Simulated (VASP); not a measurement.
Output of a VASP run:

### OSZICAR
```
...
DAV:   8    -0.294812307799E+02    0.17367E-01   -0.75662E-01  4704   0.487E+00    0.237E+00
DAV:   9    -0.294622532974E+02    0.18977E-01   -0.12261E-01  5176   0.314E+00    0.906E-01
DAV:  10    -0.294637442297E+02   -0.14909E-02   -0.74218E-03  5024   0.674E-01    0.562E-01
DAV:  11    -0.294634302206E+02    0.31401E-03   -0.21393E-03  5352   0.342E-01    0.264E-01
DAV:  12    -0.294633890401E+02    0.41181E-04   -0.33374E-04  5024   0.152E-01    0.150E-01
DAV:  13    -0.294633718358E+02    0.17204E-04   -0.80989E-05  5336   0.690E-02    0.694E-02
DAV:  14    -0.294633706646E+02    0.11711E-05   -0.58801E-06  4680   0.208E-02    0.339E-02
DAV:  15    -0.294633706823E+02   -0.17652E-07   -0.94236E-07  2720   0.955E-03
   1 F= -.27287006E+02 E0= -.27286183E+02  d E =-.272870E+02  mag=     4.2668
       N       E                     dE             d eps       ncg     rms          rms(c)
DAV:   1    -0.344438057045E+02   -0.49804E+01   -0.67905E+01  4984   0.990E+01    0.234E+01
DAV:   2    -0.357499520941E+02   -0.13061E+01   -0.79272E+01  4992   0.924E+01    0.242E+01
DAV:   3    -0.294838340453E+02    0.62661E+01   -0.38591E+01  4896   0.629E+01    0.720E+00
DAV:   4    -0.293830207963E+02    0.10081E+00   -0.16822E+00  4656   0.794E+00    0.364E+00
DAV:   5    -0.293164307625E+02    0.66590E-01   -0.12340E-01  5392   0.318E+00    0.239E+00
DAV:   6    -0.293036522796E+02    0.12778E-01   -0.57624E-02  5296   0.183E+00    0.841E-01
DAV:   7    -0.293057035430E+02   -0.20513E-02   -0.55136E-03  5184   0.603E-01    0.727E-01
DAV:   8    -0.293112483086E+02   -0.55448E-02   -0.96188E-03  5168   0.882E-01    0.326E-01
DAV:   9    -0.293099040570E+02    0.13443E-02   -0.36265E-03  5144   0.464E-01    0.343E-01
DAV:  10    -0.293106488857E+02   -0.74483E-03   -0.94948E-04  5032   0.311E-01    0.117E-01
DAV:  11    -0.293106224734E+02    0.26412E-04   -0.78966E-05  5080   0.817E-02    0.544E-02
DAV:  12    -0.293106234501E+02   -0.97667E-06   -0.54852E-05  5152   0.687E-02    0.379E-02
DAV:  13    -0.293106306159E+02   -0.71658E-05   -0.80926E-06  4936   0.311E-02    0.173E-02
DAV:  14    -0.293106308639E+02   -0.24801E-06   -0.23915E-06  3864   0.125E-02
   2 F= -.27303084E+02 E0= -.27302719E+02  d E =-.160784E-01  mag=     3.3276
       N       E                     dE             d eps       ncg     rms          rms(c)
DAV:   1    -0.305472865478E+02   -0.12367E+01   -0.13628E+01  4808   0.471E+01    0.104E+01
DAV:   2    -0.313934462727E+02   -0.84616E+00   -0.22557E+01  5040   0.500E+01    0.126E+01
DAV:   3    -0.294254401613E+02    0.19680E+01   -0.66694E+00  5008   0.264E+01    0.147E+00
DAV:   4    -0.294227307082E+02    0.27095E-02   -0.23768E-01  4880   0.287E+00    0.112E+00
DAV:   5    -0.294130672016E+02    0.96635E-02   -0.29378E-02  5232   0.161E+00    0.399E-01
DAV:   6    -0.294128755090E+02    0.19169E-03   -0.10539E-03  5240   0.244E-01    0.157E-01
DAV:   7    -0.294128798633E+02   -0.43543E-05   -0.40182E-04  5208   0.174E-01    0.111E-01
DAV:   8    -0.294129707189E+02   -0.90856E-04   -0.13809E-04  5320   0.931E-02    0.734E-02
DAV:   9    -0.294130096871E+02   -0.38968E-04   -0.38090E-05  5240   0.523E-02    0.593E-02
DAV:  10    -0.294130678805E+02   -0.58193E-04   -0.14039E-04  5112   0.105E-01    0.367E-02
DAV:  11    -0.294131047675E+02   -0.36887E-04   -0.21281E-04  5216   0.123E-01    0.168E-02
DAV:  12    -0.294131090363E+02   -0.42687E-05   -0.28748E-05  5360   0.387E-02    0.102E-02
DAV:  13    -0.294131089886E+02    0.47724E-07   -0.93226E-07  2400   0.864E-03
   3 F= -.27332404E+02 E0= -.27330590E+02  d E =-.453974E-01  mag=     3.7493
```

### OUTCAR
```
------------------------ aborting loop because EDIFF is reached ----------------------------------------
  FORCE on cell =-STRESS in cart. coord.  units (eV):
  Direction    XX          YY          ZZ          XY          YZ          ZX
  --------------------------------------------------------------------------------------
  Total        2.1434951      2.1434952      2.0599349      0.0000000     -0.0000000      0.0000000
  in kB       51.5088540     51.5088561     49.5008763      0.0000000     -0.0000000      0.0000000
  external PRESSURE =       0.8395288 kB  Pullay stress =      50.0000000 kB
  volume of cell :       66.67
      direct lattice vectors                 reciprocal lattice vectors
     1.922094328 -3.329165101 -0.000000000     0.260132915 -0.150187805  0.000000000
     1.922094328  3.329165101  0.000000000     0.260132915  0.150187805  0.000000000
    -0.000000000 -0.000000000  5.209681393     0.000000000 -0.000000000  0.191950318
 POSITION                                       TOTAL-FORCE (eV/Angst)
 -----------------------------------------------------------------------------------
     -0.00000     -0.00000      2.60484        -0.000000      0.000000      0.000000
     -0.00000     -0.00000      0.00000         0.000000      0.000000      0.000000
      1.92209      1.10972      1.30242         0.000000     -0.000000      0.000000
      1.92209     -1.10972      3.90726        -0.000000      0.000000     -0.000000
 -----------------------------------------------------------------------------------
    total drift:                                0.000000      0.000000      0.000000
  FREE ENERGIE OF THE ION-ELECTRON SYSTEM (eV)
  ---------------------------------------------------
  free  energy   TOTEN  =       -29.4131089886 eV

  energy  without entropy=      -29.4076689303  energy(sigma->0) =      -29.41129564
  enthalpy is  TOTEN    =       -27.3324035024 eV   P V=        2.0807054862

 total charge

# of ion       s       p       d       tot
------------------------------------------
    1        0.331   6.306   5.312  11.948
    2        0.331   6.306   5.312  11.948
    3        1.119   1.372   0.095   2.586
    4        1.119   1.372   0.095   2.586
--------------------------------------------------
tot          2.899  15.356  10.813  29.068

 magnetization (x)

# of ion       s       p       d       tot
------------------------------------------
    1        0.017   0.015   1.860   1.892
    2        0.017   0.015   1.860   1.892
    3       -0.010  -0.068   0.005  -0.073
    4       -0.010  -0.068   0.005  -0.073
--------------------------------------------------
tot          0.015  -0.107   3.732   3.639

 reached required accuracy - stopping structural energy minimisation
```
(Selected blocks of OUTCAR.)

POSCAR:
```
MnSb
1
    1.9515322685    -3.3801531101     0.0000000000
    1.9515322685     3.3801531101     0.0000000000
    0.0000000000     0.0000000000     5.2860361717
Mn Sb
2 2
Direct
  0.0000000000   0.0000000000   0.5000000000
  0.0000000000   0.0000000000   0.0000000000
  0.3333330000   0.6666670000   0.2500000000
  0.6666670000   0.3333330000   0.7500000000
```

### Question
Reconstruct the remaining input files.

### Answer
One answer among several that fit: the input of the run itself, LDA (Ceperley-Alder, Perdew-Zunger), plane waves, VASP's LDA PAW potentials (set 64).

KPOINTS:
```
Automatic mesh
0
G
  9 9 6
```

### INCAR
```
ALGO  =  Normal
EDIFF  =  1E-6
EDIFFG  =  -0.02
ENCUT  =  500
IBRION  =  2
ISIF  =  3
ISMEAR  =  1
ISPIN  =  2
LASPH  =  .True.
LCHARG  =  .False.
LMAXMIX  =  4
LORBIT  =  10
LREAL  =  .False.
LWAVE  =  .False.
MAGMOM  =  2.1 2.1 -0.1 -0.1
NELM  =  100
NSW  =  40
PREC  =  Accurate
PSTRESS  =  50
SIGMA  =  0.1
SYSTEM  =  MnSb
```

POTCAR, in this order: Mn_pv Sb (LDA.64 set). Program: vasp_std.

Energy and stress use the plane-wave basis of the starting cell.

The compound is MnSb in the NiAs type structure. This run relaxes it under an external pressure of 5 GPa. Symmetry was kept, so distortions that lower it aren't found.
